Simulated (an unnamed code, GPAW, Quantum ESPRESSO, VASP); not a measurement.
**One structure in several programs: FeAs₂ (P1, 6 atoms in the cell)**

Self-consistent single point.

```
CELL_PARAMETERS angstrom
      5.24610     0.00000     0.00000
      0.00000     5.96022     0.00000
      0.00000     0.00000     2.87388
ATOMIC_POSITIONS crystal
  Fe 0.00479 0.99521 0.00285
  Fe 0.48401 0.49974 0.49724
  As 0.18626 0.36282 0.98356
  As 0.82684 0.63988 0.00411
  As 0.67441 0.14630 0.49333
  As 0.32370 0.85606 0.51892
```

Shared settings, as the unnamed code writes them: kpoints.mp_grid.grid = 2 2 3; scf.occupations.method = fermi_dirac; scf.occupations.width = 0.01 eV. Potentials and cutoffs stand in the table.

| code | model | pressure (GPa) | largest force (eV/Å) | gap on the mesh (eV) | cutoff |
|---|---|---|---|---|---|
| unnamed code | LDA (PW92), PAW files made with PBE | -5.99 | 1.8 | 0.361 | 420 eV |
| VASP | LDA (PZ), VASP's LDA PAW potentials (set 64) | -5.36 | 1.840 | – | 300 eV |
| Quantum ESPRESSO | LDA (PZ), PSlibrary ultrasoft (LDA) pseudopotentials | -4.87 | 1.902 | 0.392 | 55 Ry |
| GPAW | LDA (Perdew-Wang 92), GPAW PAW datasets LDA (gpaw-data 1.0.1) | -5.45 | 1.855 | 0.351 | 850 eV |

Size of the force on each atom (eV/Å): Sizes of forces hide their directions.

```tsv
code	Fe1	Fe2	As3	As4	As5	As6
unnamed code	0.9	1.8	1.1	0.7	0.9	0.6
VASP	0.882	1.840	1.183	0.712	0.935	0.615
Quantum ESPRESSO	0.915	1.902	1.238	0.707	0.957	0.637
GPAW	0.890	1.855	1.205	0.689	0.933	0.617
```

A dash marks a value that a program does not give, or that is left out as unsure.

No gap is tabulated for VASP: it is not read from that output, or partly filled or unconverged empty levels leave it unsure.

Gaps are read on the mesh. Another mesh or the band path gives a smaller gap, so these values are not converged in the mesh. Nor are the forces: on the denser 3 3 5 mesh the unnamed code's largest force is 1.69 eV/Å, a shift larger than the spread between the programs.

The spread over the programs that give each value: pressure within 1.12 GPa; largest force within 0.09 eV/Å; gap on the mesh within 0.041 eV.

The unnamed code's pressure is given at a fixed set of plane waves, as the other plane-wave codes print theirs; with its correction for the finite basis it is -5.92 GPa. The same LDA comes in different parametrisations, which differ slightly.

On the base mesh (3 3 5) the same programs gave: the unnamed code pressure -6.08 GPa, gap on the mesh 0.351 eV; GPAW pressure -5.55 GPa, gap on the mesh 0.337 eV; Quantum ESPRESSO pressure -4.95 GPa, gap on the mesh 0.375 eV; VASP pressure -5.44 GPa.

VASP's run is marked for a possible Pulay error in its stress at this cutoff; no cutoff test was made.

The starting cell comes from a database of computed structures (which also holds hypothetical and non-ambient phases and stackings), without a prior relaxation at this level. Its atoms were displaced at random from the sites of space group no. 58.

Left out of this page: CP2K (on another mesh); Elk, FLEUR and SIESTA (not drawn, or without a comparable value).

Keys are those of the unnamed code.
